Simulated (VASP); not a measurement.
VASP runs on BeO (space group P6_3mc) share one base input (PBE GGA, plane waves, VASP's PBE PAW potentials (set 64)) and change the settings named in each case.

File KPOINTS:
```
Automatic mesh
0
Gamma
11 11 6
0 0 0
```

INCAR:
```
SYSTEM = BeO
PREC = Accurate; ENCUT = 400; LREAL = .FALSE.
LASPH = .TRUE.
EDIFF = 1E-6; NELM = 100; ALGO = Normal
ISMEAR = -1; SIGMA = 0.02
GGA = PE
ISIF = 2
LWAVE = .FALSE.; LCHARG = .FALSE.
```

### POSCAR
```
BeO
1.0
  2.6942800000   0.0000000000   0.0000000000
 -1.3471400000   2.3333150000   0.0000000000
  0.0000000000   0.0000000000   4.3760200000
Be O
2 2
direct
  0.3333330000   0.6666670000   0.0001600000
  0.6666670000   0.3333330000   0.5001600000
  0.3333330000   0.6666670000   0.3773400000
  0.6666670000   0.3333330000   0.8773400000
```

POTCAR, in this order: Be O (PBE.64 set). Program: vasp_std.

The pressures include Pulay stress from the finite plane-wave cutoff, which makes them too negative: it dominates at 280 eV and still matters at 400 eV. Differences between functionals at the same cutoff are more meaningful than the absolute pressures.

| change | E(σ→0) (eV/atom) | pressure (GPa) |
|---|---|---|
| base run | -7.1263 | -1.96 |
| AEXX = 0.25, HFSCREEN = 0.2, ISYM = 3, LHFCALC = .TRUE., PRECFOCK = Fast, KPOINTS 8×8×4 Γ-centred mesh | -8.3252 | -7.83 |
| KPOINTS 8×8×4 Γ-centred mesh shifted by (0.5, 0.5, 0.5) | -7.1265 | -1.93 |
| NBANDS = 10 | -7.1263 | -1.92 |
| ISYM = 0 | -7.1263 | -1.96 |
| ENCUT = 280 | -7.2228 | -68.01 |
| GGA = PS | -7.4245 | ___ |

### Question
Complete the blanks.

### Answer

- GGA = PS, pressure (GPa): -6.41

Energies of different potentials or functionals have different zeros.

Left out are runs that ran out of time, are held back, or changed the cell or the kind of run, fixed moments of cells without a moment, rows past the twelfth, gaps on odd meshes, pressures of charged cells and columns that move by less than the noise.

The structure comes from a computed database's BeO entry; how it stands against other phases isn't given here. The cell was not relaxed at this level.
